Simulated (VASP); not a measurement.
All values below come from optB86b-vdW, VASP's PBE PAW potentials (set 64) (plane waves; VASP).

Input for VASP

### POSCAR
```
HgSe
1
    0.0000000000     3.1052459940     3.1052459940
    3.1052459940     0.0000000000     3.1052459940
    3.1052459940     3.1052459940     0.0000000000
Hg Se
1 1
Direct
  0.0000000000   0.0000000000   0.0000000000
  0.2500000000   0.2500000000   0.2500000000
```

### KPOINTS
```
k-points along high-symmetry lines
15
Line-mode
Reciprocal
  0.000000   0.000000   0.000000 ! GAMMA
 -0.500000  -0.500000   0.000000 ! X

 -0.500000  -0.500000   0.000000 ! X
 -0.375000  -0.375000   0.250000 ! U

 -0.375000  -0.000000   0.375000 ! K
  0.000000   0.000000   0.000000 ! GAMMA

  0.000000   0.000000   0.000000 ! GAMMA
  0.000000   0.000000   0.500000 ! L

  0.000000   0.000000   0.500000 ! L
 -0.500000  -0.250000   0.250000 ! W

 -0.500000  -0.250000   0.250000 ! W
 -0.500000  -0.500000   0.000000 ! X
```

**INCAR**
```
AGGAC  =  0.0
ALGO  =  Normal
EDIFF  =  1E-7
ENCUT  =  520
GGA  =  MK
ICHARG  =  11
ISMEAR  =  0
LASPH  =  .TRUE.
LCHARG  =  .FALSE.
LMAXMIX  =  6
LORBIT  =  11
LREAL  =  .FALSE.
LUSE_VDW  =  .TRUE.
LWAVE  =  .FALSE.
NELM  =  100
PARAM1  =  0.1234
PARAM2  =  1.0
PREC  =  Accurate
SIGMA  =  0.05
SYSTEM  =  HgSe
```

POTCAR, in this order: Hg Se (PBE.64 set). Program: vasp_std. Read from the step before: CHGCAR.

The run wrote:

### OUTCAR
```
 ion  position               nearest neighbor table
   1  0.000  0.000  0.000-   2 2.69   2 2.69   2 2.69   2 2.69
   2  0.250  0.250  0.250-   1 2.69   1 2.69   1 2.69   1 2.69
  LATTYP: Found a face centered cubic cell.
 ALAT       =     6.2104919880
 Subroutine PRICEL returns:
 Original cell was already a primitive cell.
 Subroutine GETGRP returns: Found 24 space group operations
The static configuration has the point symmetry T_d .
The dynamic configuration has the point symmetry T_d .
 Subroutine INISYM returns: Found 24 space group operations
   k-points           NKPTS =     90   k-points in BZ     NKDIM =     90   number of bands    NBANDS=     13
   number of dos      NEDOS =    301   number of ions     NIONS =      2
   total plane-waves  NPLWV =  46656
   dimension x,y,z NGX =    36 NGY =   36 NGZ =   36
   dimension x,y,z NGXF=    72 NGYF=   72 NGZF=   72
   ions per type =               1   1
   PREC   = accura    normal or accurate (medium, high low for compatibility)
   ISTART =      0    job   : 0-new  1-cont  2-samecut
   ICHARG =     11    charge: 1-file 2-atom 10-const
   ISPIN  =      1    spin polarized calculation?
   LNONCOLLINEAR =      F non collinear calculations
   LSORBIT =      F    spin-orbit coupling
   INIWAV =      1    electr: 0-lowe 1-rand  2-diag
   ENCUT  =  520.0 eV  38.22 Ry    6.18 a.u.   8.17  8.17  8.17*2*pi/ulx,y,z
   NELM   =    100;   NELMIN=  2; NELMDL= -5     # of ELM steps
   EDIFF  = 0.1E-06   stopping-criterion for ELM
   LREAL  =      F    real-space projection
   NLSPLINE    = F    spline interpolate recip. space projectors
   LMAXMIX     =    6 max onsite mixed and CHGCAR
   VOSKOWN=      0    Vosko Wilk Nusair interpolation
   EDIFFG = 0.1E-05   stopping-criterion for IOM
   NSW    =      0    number of steps for IOM
   NBLOCK =      1;   KBLOCK =      1    inner block; outer block
   IBRION =     -1    ionic relax: 0-MD 1-quasi-New 2-CG
   NFREE  =      0    steps in history (QN), initial steepest desc. (CG)
   ISIF   =      2    stress and relaxation
   ISYM   =      2    0-nonsym 1-usesym 2-fastsym
   TEIN   =    0.0    initial temperature
   TEBEG  =    0.0;   TEEND  =   0.0 temperature during run
...
```

File OSZICAR:
```
       N       E                     dE             d eps       ncg     rms          rms(c)
DAV:   1     0.117684036957E+03    0.11768E+03   -0.87169E+03  2372   0.123E+03
DAV:   2     0.573640237155E+01   -0.11195E+03   -0.10667E+03  2698   0.281E+02
DAV:   3     0.997690416198E+00   -0.47387E+01   -0.46825E+01  2705   0.579E+01
DAV:   4     0.967599999841E+00   -0.30090E-01   -0.29664E-01  2620   0.454E+00
DAV:   5     0.967417301826E+00   -0.18270E-03   -0.18269E-03  2715   0.332E-01
DAV:   6     0.967415322236E+00   -0.19796E-05   -0.19795E-05  2675   0.304E-02
DAV:   7     0.967415291070E+00   -0.31166E-07   -0.31202E-07  2752   0.321E-03
   1 F= 0.96741529E+00 E0= 0.96912934E+00  d E =-.342810E-02
```

**OUTCAR**
```
 val. band max:        1.0616399228   @ k =   0.0000   0.0000   0.0000

 cond. band min:       1.1345501202   @ k =   0.0000   0.0000   0.0357



 k-point     1 :       0.0000    0.0000    0.0000
  band No.  band energies     occupation
      1     -11.9949      2.00000
      2      -5.7467      2.00000
      3      -5.7467      2.00000
      4      -5.7467      2.00000
      5      -5.1109      2.00000
      6      -5.1109      2.00000
      7      -0.0506      2.00000
      8       1.0616      1.48207
      9       1.0616      1.48207
     10       1.0616      1.48207
     11       6.5861      0.00000
     12       6.5861      0.00000
     13       6.5861      0.00000

 k-point     2 :      -0.0357   -0.0357    0.0000
  band No.  band energies     occupation
      1     -11.9884      2.00000
      2      -5.7465      2.00000
      3      -5.7423      2.00000
      4      -5.7423      2.00000
      5      -5.1127      2.00000
      6      -5.1098      2.00000
      7      -0.1687      2.00000
      8       1.0288      1.88456
      9       1.0288      1.88456
     10       1.1872      0.00367
     11       6.4836      0.00000
     12       6.6272      0.00000
     13       6.6272      0.00000

 k-point     3 :      -0.0714   -0.0714    0.0000
  band No.  band energies     occupation
      1     -11.9690      2.00000
      2      -5.7457      2.00000
      3      -5.7292      2.00000
      4      -5.7292      2.00000
      5      -5.1180      2.00000
      6      -5.1063      2.00000
      7      -0.4333      2.00000
      8       0.9341      1.99998
      9       0.9341      1.99998
     10       1.4725      0.00000
     11       6.2282      0.00000
     12       6.7475      0.00000
     13       6.7475      0.00000

 k-point     4 :      -0.1071   -0.1071    0.0000
  band No.  band energies     occupation
      1     -11.9377      2.00000
      2      -5.7434      2.00000
      3      -5.7078      2.00000
      4      -5.7078      2.00000
...
```

The density is held fixed in this step, so its total energy and stress have no physical meaning. Unless said otherwise, spin-orbit coupling is left out, though it shifts the bands of the heavy elements here.

The compound is HgSe in the zinc blende structure. It was relaxed first, which changed the volume by +7 %.
